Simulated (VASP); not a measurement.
A run of VASP 6.6.1:

The input INCAR:

```
  PREC = Accurate
  ENCUT = 520
  EDIFF = 1E-6
  ISMEAR = 0
  SIGMA = 0.1
  LREAL = F
  LASPH = T
  NELM = 100
  ALGO = Fast
  ISIF = 2
  LWAVE = F
  LCHARG = F
  GGA = PE
  NBANDS = 48
```

KPOINTS

```
Automatic mesh
0
Gamma
  3 3 2
```

POSCAR

```
LiCdBO3
1.0
    5.3547540000      0.0000000000      0.0000000000
    2.4096770000      5.7192870000      0.0000000000
    0.0000000000      0.0000000000     11.9217840000
B O Li Cd
2 6 2 2
Direct
    0.3361227557      0.8253207087      0.0914421868
    0.8819991597      0.2973910909      0.1150807631
    0.5588867967      0.7797242908      0.0291523483
    0.6673589151      0.2206993634      0.1733214593
    0.2040901735      0.7744180350      0.1630838136
    1.0031863154      0.2750103291      0.0214274139
    0.9892936451      0.3883735857      0.2015471845
    0.5928833796      0.7740279514      0.3526116561
    0.2859071182      0.4127435815      0.1453013240
    0.2627897440      0.8905461467      0.2882130728
    0.8134123163      0.4237078853      0.3712380630
    0.7396583756      0.8676815834      0.2014323527
```

Potentials or basis: VASP PAW PBE potentials, release 64 (B, O, Li_sv, Cd).

Command:

```bash
$ cat potpaw_PBE.64/B/POTCAR potpaw_PBE.64/O/POTCAR potpaw_PBE.64/Li_sv/POTCAR potpaw_PBE.64/Cd/POTCAR > POTCAR
$ mpirun -np 1 vasp_std > vasp.out
```

Hardware: 1 thread of Intel(R) Xeon(R) Platinum 8488C (Sapphire Rapids), with other jobs on the host.

How long does it take, and how much memory?

It took 7.2 min on 1 thread of Intel(R) Xeon(R) Platinum 8488C (Sapphire Rapids), with other jobs on the host, peak memory 0.5 GiB. Counts: scf iterations 32, k points 10.
